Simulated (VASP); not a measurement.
All values below come from HSE06 screened hybrid, VASP's PBE PAW potentials (set 64) (plane waves; VASP).

VASP ran on this input.

KPOINTS:
```
Automatic mesh
0
Gamma
1 1 1
0 0 0
```

INCAR:
```
GGA=PE   # PBE
EDIFF=1E-5   # SCF stop (eV)
NELMIN=4
NELECT=252.0
ENCUT=400
ISYM=0
PREC=Normal
ISMEAR=0   # Gaussian
LREAL=Auto
LASPH=.TRUE.   # aspherical one-centre terms
LWAVE=.FALSE.
PRECFOCK=Fast
ALGO=Normal
AEXX=0.25
ISPIN=2
HFSCREEN=0.2   # 1/Angstrom
LCHARG=.FALSE.
LORBIT=10
SIGMA=0.05
ISIF=0
SYSTEM=Ga32P31
NUPDOWN=2
LMAXMIX=4
NELM=50
MAGMOM=63*0.0317
LHFCALC=.TRUE.
```

**POSCAR**
```
Ga32P31
22.1342180
  0.5000000094   0.0000000000   0.0000000000
  0.0000000000   0.5000000094   0.0000000000
  0.0000000000   0.0000000000   0.5000000094
Ga P
32 31
Cartesian
  0.2505343394   0.4999514300   0.0018438170
  0.3748065098   0.1238602801   0.4995155539
  0.3741474383   0.0019337592   0.1259814717
  0.4995646234   0.4996834841   0.4999801323
  0.1248760997   0.1246915394   0.4999435320
  0.2503500747   0.2511918432   0.4997415128
  0.3747536521   0.3745892115   0.0018380849
  0.1265532203   0.4998884167   0.1253507340
  0.2538402395   0.1358176053   0.1290575907
  0.3711398967   0.2378739649   0.1305064333
  0.2506982254   0.0022336833   0.2492954722
  0.3697424267   0.1382766342   0.2451251453
  0.3744751109   0.0000911718   0.3732227626
  0.4998889010   0.2500013209   0.0006328333
  0.1253042245   0.3746768957   0.0000674000
  0.0002183979   0.1236874680   0.1250288169
  0.1249751439   0.2508831017   0.1253411780
  0.2509463833   0.3724687941   0.1256455358
  0.4979825609   0.0005543669   0.2495482036
  0.1243128885   0.1238658056   0.2497878337
  0.2557287230   0.2381233597   0.2464419099
  0.3743445292   0.3733000097   0.2492971945
  0.1250364262   0.4997942383   0.3747220893
  0.2500172460   0.1235259515   0.3753803010
  0.3751094353   0.2511974917   0.3756188175
  0.4986277829   0.3749689609   0.1254432384
  0.0006668919   0.2516279999   0.2499447354
  0.1272100876   0.3748501365   0.2493965852
  0.4993078169   0.1250130841   0.3743290986
  0.1256387823   0.2497657075   0.3744941760
  0.2504398158   0.3749587932   0.3735987179
  0.0001441752   0.3748546359   0.3746506741
  0.3114679475   0.0650103287   0.0643704980
  0.4385924065   0.1848351783   0.0612900336
  0.4348709624   0.0657402878   0.1887042058
  0.0632224460   0.0614677146   0.0625909691
  0.1860871828   0.1897934717   0.0609331122
  0.3140494887   0.3092391848   0.0649121985
  0.4365274527   0.4386866155   0.0635576882
  0.1890163053   0.0649446042   0.1865140367
  0.4358402413   0.3102168939   0.1865975164
  0.3136845950   0.0655337058   0.3102233433
  0.4386272409   0.1904630897   0.3133812838
  0.4371569113   0.0616791024   0.4364019661
  0.0619115209   0.3131699532   0.0629433333
  0.1884116521   0.4358779883   0.0634454431
  0.0622612626   0.1874835962   0.1874521381
  0.1901353002   0.3092000123   0.1888676653
  0.3122695871   0.4374488122   0.1875363183
  0.0614731555   0.0617346638   0.3123262592
  0.1865168164   0.1846446256   0.3134049245
  0.3118481387   0.3102389437   0.3109219586
  0.4367654727   0.4362734980   0.3116569901
  0.1876101129   0.0613808696   0.4384212798
  0.3124110217   0.1874364725   0.4373887576
  0.4375762526   0.3133047944   0.4385331461
  0.0625284360   0.4376133475   0.1876327362
  0.0639731682   0.3133769392   0.3121931681
  0.1886035360   0.4388350479   0.3116052067
  0.0622646051   0.1874942802   0.4371356016
  0.1879151720   0.3130621313   0.4365227664
  0.3125758384   0.4373543069   0.4377004218
  0.0625385069   0.4372811920   0.4374962499
```

POTCAR, in this order: Ga P (PBE.64 set). Program: vasp_gam. Read from the step before: WAVECAR.

The cell is charged, with a uniform compensating background. NUPDOWN holds its moment at 2 μB (a triplet); a singlet could lie lower and isn't compared here. The supercell is sampled at Γ alone, which is coarse: total energies, pressure and levels can be off, energies of defects by several tenths of an eV.

Predict the energy per atom (σ→0).

| Quantity | Value |
|---|---|
| energy per atom (σ→0) | -5.209 eV/atom |

OSZICAR:
```
...
DAV:   5    -0.328173976642E+03    0.49121E-02   -0.28466E-03   713   0.922E-02    0.125E+00
DAV:   6    -0.328172243079E+03    0.17336E-02   -0.73836E-04   713   0.504E-02    0.689E-01
DAV:   7    -0.328171632283E+03    0.61080E-03   -0.23505E-04   729   0.301E-02    0.373E-01
DAV:   8    -0.328171428143E+03    0.20414E-03   -0.85074E-05   713   0.186E-02    0.199E-01
DAV:   9    -0.328171363260E+03    0.64883E-04   -0.28770E-05   560   0.112E-02    0.108E-01
DAV:  10    -0.328171344483E+03    0.18778E-04   -0.12224E-05   400   0.758E-03    0.552E-02
DAV:  11    -0.328171340158E+03    0.43248E-05   -0.45928E-06   361   0.443E-03
   1 F= -.32817134E+03 E0= -.32817134E+03  d E =-.579331E-11  mag=     2.0000
```

The cell is a supercell with a defect, built from GaP (zinc blende): vac_P, charge -1. The cell's shape comes from a PBE relaxation.
